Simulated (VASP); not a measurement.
Given:

```
CELL_PARAMETERS angstrom
      2.25247    -3.90140     0.00000
      2.25247     3.90140     0.00000
      0.00000     0.00000     5.05026
ATOMIC_POSITIONS crystal
  Se 0.00000 0.21987 0.66667
  Se 0.78013 0.78013 0.00000
  Se 0.21987 0.00000 0.33333
```

These are PBE GGA, VASP's PBE PAW potentials (set 64) (plane waves; VASP 6.6.1) values and carry that method's errors. Run with 480 eV cut-off, 6×6×6 Γ-centred mesh, Gaussian smearing of 0.050 eV, potentials Se.

Without a dispersion term in the relaxation, distances and binding between the weakly bound layers, chains or molecules are unreliable, and so is what depends on them.

Each row applies one change to this cell, which was relaxed at other settings and keeps the small stress of the first row; at a fixed cut-off the stress holds a Pulay part, so it need not integrate to ΔE exactly. Stress is in GPa, positive when the cell is compressed; gaps are those on the k-mesh, and 0.00 means metallic.

```
change                                                          ΔE (meV/atom)    σxx    σyy    σzz  largest shear component, with its sign (GPa)  largest force (eV/Å)  gap (eV)
--------------------------------------------------------------  -------------  -----  -----  -----  --------------------------------------------  --------------------  --------
none                                                                      0.0   0.06   0.06   0.05                                          0.00                 0.009      1.00
shear strain γ_yz = +1.5 %                                                0.8   0.30  -0.15   0.07                                         -0.58                 0.144      0.99
isotropic strain of -0.5 % with the ions relaxed                          0.4   0.13   0.13   0.47                                          0.00                 0.002      1.02
isotropic strain of -1.0 %                                                4.5   1.30   1.30   2.21                                          0.00                 0.314      1.02
biaxial strain of -2.0 % in the xy plane with the ions relaxed            1.2   0.29   0.29   0.45                                          0.00                 0.002      0.93
atom 2 (Se) moved by -0.050 Å along y                                     1.2   0.07   0.06   0.07                                          0.33                 0.169      0.98
atom 3 (Se) moved by -0.200 Å along y                                    35.6  -1.49  -3.56  -2.41                                         -0.63                 1.024      0.58
isotropic strain of +1.0 %                                                3.5  -1.01  -1.01  -1.83                                          0.00                 0.271      0.97
biaxial strain of +1.0 % in the xz plane with the ions relaxed            0.8  -0.12  -0.08  -0.76                                          0.00                 0.009      0.93
```

Failed runs are left out, and for metals the shear rows, which the mesh's noise covers.

The compound is Se in the trig structure.
